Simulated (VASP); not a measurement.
The input files of a VASP run:

POSCAR:
```
NaI
1
    0.0000000000     3.2350000000     3.2350000000
    3.2350000000     0.0000000000     3.2350000000
    3.2350000000     3.2350000000     0.0000000000
Na I
1 2
Direct
  0.0000000000   0.0000000000   0.0000000000
  0.5000000000   0.5000000000   0.5000000000
  0.5000000000   0.5000000000   0.5000000000
```

INCAR:
```
SYSTEM = NaI
PREC = Accurate
ENCUT = 400
EDIFF = 1E-6
NELM = 40
ALGO = Normal
LREAL = .FALSE.
LASPH = .TRUE.
ISMEAR = 0
SIGMA = 0.05
GGA = PE
LMAXMIX = 4
LWAVE = .FALSE.
LCHARG = .FALSE.
ISIF = 2
```

File KPOINTS:
```
Automatic mesh
0
Gamma
6 6 6
0 0 0
```

POTCAR, in this order: Na_pv I (PBE.64 set). Program: vasp_std.

The resulting files:

standard output:
```
 POSCAR found type information on POSCAR NaI
 POSCAR found :  2 types and       3 ions
 Reading from existing POTCAR
 Reading from existing POTCAR
 LDA part: xc-table for (Slater+PW92), standard interpolation

 -----------------------------------------------------------------------------
|                                                                             |
|           W    W    AA    RRRRR   N    N  II  N    N   GGGG   !!!           |
|           W    W   A  A   R    R  NN   N  II  NN   N  G    G  !!!           |
|           W    W  A    A  R    R  N N  N  II  N N  N  G       !!!           |
|           W WW W  AAAAAA  RRRRR   N  N N  II  N  N N  G  GGG   !            |
|           WW  WW  A    A  R   R   N   NN  II  N   NN  G    G                |
|           W    W  A    A  R    R  N    N  II  N    N   GGGG   !!!           |
|                                                                             |
|     The distance between some ions is very small. Please check the          |
|     nearest-neighbor list in the OUTCAR file.                               |
|     I HOPE YOU KNOW WHAT YOU ARE DOING!                                     |
|                                                                             |
 -----------------------------------------------------------------------------

 POSCAR, INCAR and KPOINTS ok, starting setup
 WAVECAR not read
 entering main loop
       N       E                     dE             d eps       ncg     rms          rms(c)

 -----------------------------------------------------------------------------
|                                                                             |
|     EEEEEEE  RRRRRR   RRRRRR   OOOOOOO  RRRRRR      ###     ###     ###     |
|     E        R     R  R     R  O     O  R     R     ###     ###     ###     |
|     E        R     R  R     R  O     O  R     R     ###     ###     ###     |
|     EEEEE    RRRRRR   RRRRRR   O     O  RRRRRR       #       #       #      |
|     E        R   R    R   R    O     O  R   R                               |
|     E        R    R   R    R   O     O  R    R      ###     ###     ###     |
|     EEEEEEE  R     R  R     R  OOOOOOO  R     R     ###     ###     ###     |
|                                                                             |
|     EDDAV: Call to ZHEGV failed. Returncode = 9 2 16                        |
|                                                                             |
|       ---->  I REFUSE TO CONTINUE WITH THIS SICK JOB ... BYE!!! <----       |
|                                                                             |
 -----------------------------------------------------------------------------
```

### Question
Read the log: what went wrong, and how is it fixed?

### Answer
The cause: one atom is typed twice, on or next to the same site. VASP stops with an error: EDDAV: Call to ZHEGV failed. Returncode = 9 2 16 ----> I REFUSE TO CONTINUE WITH THIS SICK JOB ... BYE!!! <---- To mend it, correct POSCAR.
POSCAR:
```
NaI
1
    0.0000000000     3.2350000000     3.2350000000
    3.2350000000     0.0000000000     3.2350000000
    3.2350000000     3.2350000000     0.0000000000
Na I
1 1
Direct
  0.0000000000   0.0000000000   0.0000000000
  0.5000000000   0.5000000000   0.5000000000
```
The mended run (PBE GGA, plane waves, VASP's PBE PAW potentials (set 64)) converges, and its OSZICAR ends with
```
   1 F= -.53844855E+01 E0= -.53844855E+01  d E =-.174561E-15
```
